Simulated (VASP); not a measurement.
# NiI2 with PBEsol + U: from relaxation to properties, part 2 of 11

What structure and properties does PBEsol + U give NiI2, and how near are they to the measured ones? The start is a cell from a database of measured crystal structures.

VASP 6.6.1, plane waves and PAW; the level of theory is named at each step.

So far, gap on the k-mesh (eV): step 2 (magnetic order: ferromagnetic) 0.723.

The database entry behind the starting cell differs from later determinations by our own check (an axis about 0.9 % short against later determinations), so it need not match the best structure at ambient conditions.

## Step 3: Magnetic order: antiferromagnetic, q = (0, 0, 1/2)

This step: PBEsol, DFT+U (Ni d 4 eV), spin-polarised from an antiferromagnetic start; plane waves and PAW (Ni, I) (VASP 6.6.1).

System of this step: NiI2. It takes space group R-3m (No. 166, trigonal). The conventional cell has a = 3.892 Å, b = 3.892 Å, c = 19.634 Å, α = 90.00°, β = 90.00°, γ = 120.00°. Nearest to Ni lie 6 I at 2.78 Å. Nearest to I lie 3 Ni at 2.78 Å. Farther neighbours and most contacts between anions are not listed.

Next, a pattern with opposite moments, which needs a doubled cell; q is given in the reciprocal vectors of the primitive cell.

Contents of INCAR:

```
SYSTEM = NiI2
PREC = Accurate
ENCUT = 400
EDIFF = 1E-06
NELM = 100
ISMEAR = 0
SIGMA = 0.05
LREAL = .FALSE.
ALGO = Normal
GGA = PS
NBANDS = 33
ISPIN = 2
MAGMOM = 1 -1 0 0 0 0
LDAU = .TRUE.
LDAUTYPE = 2
LDAUL = 2 -1
LDAUU = 4 0
LDAUJ = 0 0
LDAUPRINT = 1
LASPH = .TRUE.
LMAXMIX = 4
LORBIT = 11
LWAVE = .FALSE.
LCHARG = .FALSE.
KPAR = 8
ISIF = 2
```

Contents of POSCAR:

```
NiI2
1.0
   -1.9460000000      3.3705708715      0.0000000000
    1.9460000000      3.3705708715      0.0000000000
   -3.8920000000     -2.2470472476    -13.0893333334
Ni I
2 4
Direct
    0.0000000000      0.0000000000      0.0000000000
    0.0000000000      0.0000000000      0.5000000000
    0.2500000000      0.5000000000      0.1250000000
    0.2500000000      0.5000000000      0.6250000000
    0.7500000000      0.5000000000      0.3750000000
    0.7500000000      0.5000000000      0.8750000000
```

Contents of KPOINTS:

```
Automatic mesh
0
Gamma
7 7 7
0 0 0
```

The projector-augmented-wave data sets are Ni and I (PBE family, release 64).

Command:

```sh
$ mpirun -np 8 vasp_std
```

Log:

```text
[banner, memory and clock lines left out]
running    8 mpi-ranks, on    1 nodes
 distrk:  each k-point on    1 cores,    8 groups
 distr:  one band on    1 cores,    1 groups

 POSCAR found type information on POSCAR NiI
 POSCAR found :  2 types and       6 ions
 [... a notice as in an earlier step ...]

 [... a notice as in an earlier step ...]

 LDA part: xc-table for (Slater+PW92), standard interpolation
 POSCAR, INCAR and KPOINTS ok, starting setup
 FFT: planning ... GRIDC
 FFT: planning ... GRID_SOFT
 FFT: planning ... GRID
 WAVECAR not read
 entering main loop
       N       E                     dE             d eps       ncg     rms          rms(c)
DAV:   1     0.302290722548E+03    0.30229E+03   -0.16317E+04  5808   0.108E+03
DAV:   2     0.156072599666E+02   -0.28668E+03   -0.27220E+03  6366   0.259E+02
DAV:   3    -0.139599136300E+02   -0.29567E+02   -0.28458E+02  6857   0.960E+01
DAV:   4    -0.149586565079E+02   -0.99874E+00   -0.99621E+00  7598   0.187E+01
DAV:   5    -0.149838344892E+02   -0.25178E-01   -0.25173E-01  7331   0.319E+00    0.146E+01
DAV:   6    -0.156249894006E+02   -0.64115E+00   -0.13795E+01  7248   0.774E+01    0.125E+01
DAV:   7    -0.160888406650E+02   -0.46385E+00   -0.28173E+00  7453   0.266E+01    0.592E+00
DAV:   8    -0.163713853505E+02   -0.28254E+00   -0.35483E-01  8651   0.860E+00    0.400E+00
DAV:   9    -0.163751013326E+02   -0.37160E-02   -0.50453E-01  7045   0.192E+01    0.181E+00
DAV:  10    -0.164017915587E+02   -0.26690E-01   -0.13678E-01  7234   0.286E+00    0.830E-01
DAV:  11    -0.164054870557E+02   -0.36955E-02   -0.18423E-02  7247   0.280E+00    0.326E-01
DAV:  12    -0.164072060898E+02   -0.17190E-02   -0.41658E-03  7212   0.579E-01    0.209E-01
DAV:  13    -0.164078288361E+02   -0.62275E-03   -0.95807E-04  8046   0.611E-01    0.940E-02
DAV:  14    -0.164080409288E+02   -0.21209E-03   -0.56121E-04  7179   0.159E-01    0.347E-02
DAV:  15    -0.164080578456E+02   -0.16917E-04   -0.25522E-05  8184   0.591E-02    0.214E-02
DAV:  16    -0.164080630926E+02   -0.52470E-05   -0.42076E-06  6991   0.265E-02    0.167E-02
DAV:  17    -0.164080696780E+02   -0.65854E-05   -0.88216E-06  7638   0.235E-02    0.756E-03
DAV:  18    -0.164080696779E+02    0.11914E-09   -0.90963E-07  4342   0.959E-03
   1 F= -.16408070E+02 E0= -.16408070E+02  d E =-.572710E-11  mag=     0.0000
```

The job ended after 64 s (8 MPI ranks of Intel Xeon 6975P-C (Granite Rapids), shared host; peak memory 3.6 GiB; 6.8 min of CPU time).

Parts of OUTCAR (step 3):

```text
  LATTYP: Found a trigonal (rhomboedric) cell.
 ALAT       =    13.2808082753
 COS(alpha) =     0.9570595439

The static configuration has the point symmetry D_3d.

 Found     44 irreducible k-points:

   k-points           NKPTS =     44   k-points in BZ     NKDIM =     44   number of bands    NBANDS=     33

   dimension x,y,z NGX =    28 NGY =   28 NGZ =   90
   dimension x,y,z NGXF=    56 NGYF=   56 NGZF=  180

   ENCUT  =  400.0 eV  29.40 Ry    5.42 a.u.   6.35  6.35 22.57*2*pi/ulx,y,z

   NELECT =      48.0000    total number of electrons

atom =   1  type =  1  l = 2

 onsite density matrix

spin component  1

  0.9662 -0.0000  0.0000  0.0120  0.0000
 -0.0000  0.9770 -0.0000 -0.0000  0.0120
  0.0000 -0.0000  0.9587 -0.0000 -0.0000
  0.0120 -0.0000 -0.0000  0.9770  0.0000
  0.0000  0.0120 -0.0000  0.0000  0.9662

spin component  2

  0.7439 -0.0000 -0.0000 -0.3103 -0.0000
 -0.0000  0.4894 -0.0000  0.0000 -0.3103
 -0.0000 -0.0000  0.9524 -0.0000 -0.0000
 -0.3103  0.0000 -0.0000  0.4894 -0.0000
 -0.0000 -0.3103 -0.0000 -0.0000  0.7439

 occupancies and eigenvectors

  o =  0.2812  v =  0.0000  0.0000  0.0000  0.0000  0.0000  0.0000  0.8305  0.0000 -0.0000  0.5570      0.0000  0.0000  0.0000  0.0000  0.0000  0.0000  0.0000  0.0000  0.0000  0.0000
  o =  0.2812  v =  0.0000  0.0000  0.0000  0.0000  0.0000  0.5570  0.0000  0.0000  0.8305  0.0000      0.0000  0.0000  0.0000  0.0000  0.0000  0.0000  0.0000  0.0000  0.0000  0.0000
  o =  0.9521  v =  0.0000  0.0000  0.0000  0.0000  0.0000  0.0000 -0.5570  0.0000 -0.0000  0.8305      0.0000  0.0000  0.0000  0.0000  0.0000  0.0000  0.0000  0.0000  0.0000  0.0000
  o =  0.9521  v =  0.0000  0.0000  0.0000  0.0000  0.0000 -0.8305  0.0000  0.0000  0.5570  0.0000      0.0000  0.0000  0.0000  0.0000  0.0000  0.0000  0.0000  0.0000  0.0000  0.0000
  o =  0.9524  v =  0.0000  0.0000  0.0000  0.0000  0.0000  0.0000 -0.0000 -1.0000 -0.0000  0.0000      0.0000  0.0000  0.0000  0.0000  0.0000  0.0000  0.0000  0.0000  0.0000  0.0000
  o =  0.9584  v =  0.0000  0.5446 -0.0000  0.0000 -0.8387  0.0000  0.0000  0.0000  0.0000  0.0000      0.0000  0.0000  0.0000  0.0000  0.0000  0.0000  0.0000  0.0000  0.0000  0.0000
  o =  0.9584  v = -0.8387 -0.0000  0.0000  0.5446  0.0000  0.0000  0.0000  0.0000  0.0000  0.0000      0.0000  0.0000  0.0000  0.0000  0.0000  0.0000  0.0000  0.0000  0.0000  0.0000
  o =  0.9587  v =  0.0000 -0.0000 -1.0000  0.0000  0.0000  0.0000  0.0000  0.0000  0.0000  0.0000      0.0000  0.0000  0.0000  0.0000  0.0000  0.0000  0.0000  0.0000  0.0000  0.0000
  o =  0.9848  v =  0.0000  0.8387 -0.0000 -0.0000  0.5446  0.0000  0.0000  0.0000  0.0000  0.0000      0.0000  0.0000  0.0000  0.0000  0.0000  0.0000  0.0000  0.0000  0.0000  0.0000
  o =  0.9848  v =  0.5446 -0.0000  0.0000  0.8387  0.0000  0.0000  0.0000  0.0000  0.0000  0.0000      0.0000  0.0000  0.0000  0.0000  0.0000  0.0000  0.0000  0.0000  0.0000  0.0000

atom =   2  type =  1  l = 2

 onsite density matrix

spin component  1

spin component  2

  0.9662 -0.0000  0.0000  0.0120  0.0000
 -0.0000  0.9770 -0.0000 -0.0000  0.0120
  0.0000 -0.0000  0.9587  0.0000 -0.0000
  0.0120 -0.0000  0.0000  0.9770  0.0000
  0.0000  0.0120 -0.0000  0.0000  0.9662

 occupancies and eigenvectors

  o =  0.2812  v =  0.0000  0.8305  0.0000 -0.0000  0.5570  0.0000  0.0000  0.0000  0.0000  0.0000      0.0000  0.0000  0.0000  0.0000  0.0000  0.0000  0.0000  0.0000  0.0000  0.0000
  o =  0.2812  v =  0.5570  0.0000  0.0000  0.8305  0.0000  0.0000  0.0000  0.0000  0.0000  0.0000      0.0000  0.0000  0.0000  0.0000  0.0000  0.0000  0.0000  0.0000  0.0000  0.0000
  o =  0.9521  v =  0.0000 -0.5570  0.0000 -0.0000  0.8305  0.0000  0.0000  0.0000  0.0000  0.0000      0.0000  0.0000  0.0000  0.0000  0.0000  0.0000  0.0000  0.0000  0.0000  0.0000
  o =  0.9521  v = -0.8305  0.0000  0.0000  0.5570  0.0000  0.0000  0.0000  0.0000  0.0000  0.0000      0.0000  0.0000  0.0000  0.0000  0.0000  0.0000  0.0000  0.0000  0.0000  0.0000
  o =  0.9524  v =  0.0000 -0.0000 -1.0000  0.0000  0.0000  0.0000  0.0000  0.0000  0.0000  0.0000      0.0000  0.0000  0.0000  0.0000  0.0000  0.0000  0.0000  0.0000  0.0000  0.0000
  o =  0.9584  v =  0.0000  0.0000  0.0000  0.0000  0.0000  0.0000 -0.5446  0.0000 -0.0000  0.8387      0.0000  0.0000  0.0000  0.0000  0.0000  0.0000  0.0000  0.0000  0.0000  0.0000
  o =  0.9584  v =  0.0000  0.0000  0.0000  0.0000  0.0000  0.8387  0.0000 -0.0000 -0.5446 -0.0000      0.0000  0.0000  0.0000  0.0000  0.0000  0.0000  0.0000  0.0000  0.0000  0.0000
  o =  0.9587  v =  0.0000  0.0000  0.0000  0.0000  0.0000 -0.0000 -0.0000 -1.0000  0.0000  0.0000      0.0000  0.0000  0.0000  0.0000  0.0000  0.0000  0.0000  0.0000  0.0000  0.0000
  o =  0.9848  v =  0.0000  0.0000  0.0000  0.0000  0.0000 -0.0001 -0.8387  0.0000 -0.0001 -0.5446      0.0000  0.0000  0.0000  0.0000  0.0000  0.0000  0.0000  0.0000  0.0000  0.0000
  o =  0.9848  v =  0.0000  0.0000  0.0000  0.0000  0.0000 -0.5446  0.0001 -0.0000 -0.8387  0.0001      0.0000  0.0000  0.0000  0.0000  0.0000  0.0000  0.0000  0.0000  0.0000  0.0000

 E-fermi :   4.8546

 spin component 1
 k-point     1 :       0.0000    0.0000    0.0000
  band No.  band energies     occupation
    ...
     20       4.2717      1.00000
     21       4.4835      1.00000
     22       4.4835      1.00000
     23       4.5962      1.00000
     24       4.5962      1.00000
     25       6.1464      0.00000
     26       6.1464      0.00000
     27       8.3640      0.00000
     28       9.3588      0.00000
     29       9.6789      0.00000
    ...

 k-point     2 :       0.1429    0.0000    0.0000
  band No.  band energies     occupation
    ...
     20       3.7571      1.00000
     21       3.8738      1.00000
     22       4.2251      1.00000
     23       4.2381      1.00000
     24       4.5274      1.00000
     25       5.7695      0.00000
     26       6.0950      0.00000
     27       9.1595      0.00000
     28       9.6729      0.00000
     29      10.0408      0.00000
    ...

 k-point     3 :       0.2857    0.0000    0.0000
  band No.  band energies     occupation
    ...
     20       3.2753      1.00000
     21       3.2878      1.00000
     22       3.7054      1.00000
     23       3.8748      1.00000
     24       4.3311      1.00000
     25       5.7283      0.00000
     26       6.0214      0.00000
     27       8.1984      0.00000
     28       8.7636      0.00000
     29      10.2010      0.00000
    ...

 k-point     4 :       0.4286   -0.0000    0.0000
  band No.  band energies     occupation
    ...
     20       2.8459      1.00000
     21       2.9626      1.00000
     22       3.2141      1.00000
     23       3.8788      1.00000
     24       4.1847      1.00000
     25       5.9645      0.00000
     26       5.9833      0.00000
     27       7.1665      0.00000
     28       8.2483      0.00000
     29       9.4204      0.00000
    ...

  Total       -1.7403457     -1.7403457     -4.1373741      0.0000000      0.0000000     -0.0000000
  in kB      -16.2387384    -16.2387384    -38.6048222      0.0000000      0.0000000     -0.0000000
  external PRESSURE =     -23.6940997 kB  Pullay stress =       0.0000000 kB

  energy-cutoff  :      400.00
  volume of cell :      171.71
      direct lattice vectors                 reciprocal lattice vectors
    -1.946000000  3.370570872  0.000000000    -0.256937307  0.148342824  0.050932057
     1.946000000  3.370570872  0.000000000     0.256937307  0.148342824 -0.101864113
    -3.892000000 -2.247047248-13.089333333     0.000000000  0.000000000 -0.076398085

 POSITION                                       TOTAL-FORCE (eV/Angst)
 -----------------------------------------------------------------------------------
      0.00000      0.00000      0.00000        -0.000000      0.000000      0.000000
     -1.94600     -1.12352     -6.54467        -0.000000      0.000000     -0.000000
      0.00000      2.24705     -1.63617        -0.000000     -0.000000      0.794465
     -1.94600      1.12352     -8.18083        -0.000000     -0.000000      0.794465
     -1.94600      3.37057     -4.90850         0.000000      0.000000     -0.794465
     -3.89200      2.24705    -11.45317         0.000000      0.000000     -0.794465
 -----------------------------------------------------------------------------------
    total drift:                                0.000000     -0.000000     -0.000000

  FREE ENERGIE OF THE ION-ELECTRON SYSTEM (eV)
  ---------------------------------------------------
  free  energy   TOTEN  =       -16.4080696779 eV

  energy  without entropy=      -16.4080696778  energy(sigma->0) =      -16.40806968

 total charge
# of ion       s       p       d       tot
------------------------------------------
    1        0.332   0.302   8.244   8.877
    2        0.332   0.302   8.244   8.877
    3        1.514   2.735   0.024   4.274
    4        1.514   2.735   0.024   4.274
    5        1.514   2.735   0.024   4.274
    6        1.514   2.735   0.024   4.274
--------------------------------------------------
tot          6.719  11.546  16.585  34.850

 magnetization (x)
# of ion       s       p       d       tot
------------------------------------------
    1        0.003  -0.001   1.426   1.429
    2       -0.003   0.001  -1.426  -1.429
    3        0.008   0.163   0.001   0.172
    4       -0.008  -0.163  -0.001  -0.172
    5       -0.008  -0.163  -0.001  -0.172
    6        0.008   0.163   0.001   0.172
--------------------------------------------------
tot          0.000  -0.000   0.000   0.000

[... 1 part as in an earlier step ...]

[... 6 further parts left out ...]
```

At this level the cell is under a tension of 2.4 GPa, so at these settings it is away from equilibrium.

Numbers from this step:

```
SCF cycles                     : 18
electrons                      : 48
bands                          : 33
free energy (TOTEN)            : -16.41 eV
Fermi energy                   : 4.855 eV
pressure                       : -2.369 GPa
conduction bottom at k         : -0.2857, 0.2857, 0
least direct gap at k          : 0, 0.1429, 0.2857
gap on the k-mesh              : 0.9253 eV
least direct gap on the k-mesh : 1.161 eV
```

Spin moment in the PAW sphere by atom:

| atom | spin moment in the PAW sphere (μB) |
| --- | --- |
| Ni1 | 1.43 |
| Ni2 | -1.43 |
| I3 | 0.17 |
| I4 | -0.17 |
| I5 | -0.17 |
| I6 | 0.17 |

Force by atom:

| atom | x (eV/Å) | y (eV/Å) | z (eV/Å) | size |
| --- | --- | --- | --- | --- |
| Ni1 | 0.000 | 0.000 | 0.000 | 0.000 |
| Ni2 | 0.000 | 0.000 | 0.000 | 0.000 |
| I3 | 0.000 | 0.000 | 0.794 | 0.794 |
| I4 | 0.000 | 0.000 | 0.794 | 0.794 |
| I5 | 0.000 | 0.000 | -0.794 | 0.794 |
| I6 | 0.000 | 0.000 | -0.794 | 0.794 |

The energy lies -5.9 meV an atom from the first pattern. The run ends antiferromagnetic with a largest moment of 1.43 μB, and the mesh shows a gap of 0.93 eV.

[end of part 2 of 11]

[Lines on the potential files, build, host, timing and source positions are cut from VASP's logs without a mark.]

[Logs are printed without paths, hosts, clocks, repeated set-up lines and the standing remarks that a program may print on its own settings, such as how far it seeks lower states.]

[Hosts, paths, dates, database ids (printed as entryN), source tags and the programs' standing remarks are cut or masked in the printed files.]

[A measured line is paired with the nearest computed mode of its activity, which favours agreement.]

[In band tables of VASP the shares of atoms and orbitals are scaled to a sum of 1 inside the atoms' spheres.]
